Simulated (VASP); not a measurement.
VASP input:

**INCAR**
```
SYSTEM=Pd
PREC=Accurate; ENCUT=480; LREAL=F
LASPH=T
EDIFF=1E-7; NELM=100; ALGO=Normal
LMAXMIX=4
ISMEAR=1; SIGMA=0.1
GGA=PE
ISIF=2
LWAVE=F; LCHARG=F
```

**POSCAR**
```
Pd
1
    0.0000000000     1.9690748086     1.9690748086
    1.9986109307     0.0000000000     1.9690748086
    1.9986109307     1.9690748086     0.0000000000
Pd
1
Direct
  0.0000000000   0.0000000000   0.0000000000
```

**KPOINTS**
```
Automatic
0
G
 14 14 14
```

POTCAR, in this order: Pd (PBE.64 set). Program: vasp_std.

### Question
Translate this PBE calculation to the unnamed code.

### Answer
One equivalent input (not run):
Unnamed-code input:
```yaml
crystal:
  lattice:
    - [0.0000000, 1.9690748, 1.9690748]
    - [1.9986109, 0.0000000, 1.9690748]
    - [1.9986109, 1.9690748, 0.0000000]
  atoms:
    - { symbol: Pd, position: [0.0000000, 0.0000000, 0.0000000] }
kpoints:
  mp_grid: { grid: [14, 14, 14] }
hamiltonian:
  xc: pbe
  pseudopotentials: { kind: paw }
scf:
  occupations: { method: methfessel_paxton, width: 0.1 }
  max_iter: 100
output: { forces: true, stress: true, eigenvalues: true }
```
Limits of the translation: each code has its own PAW files, so the cut-off isn't converted (ENCUT is set for VASP's; basis.ecutwfc is left out, and the unnamed code then takes the one that its files recommend); the unnamed code stops its SCF on the density residual and VASP on the energy change (EDIFF).

The compound is Pd in the fcc structure. This cell was strained or had an atom moved on purpose.
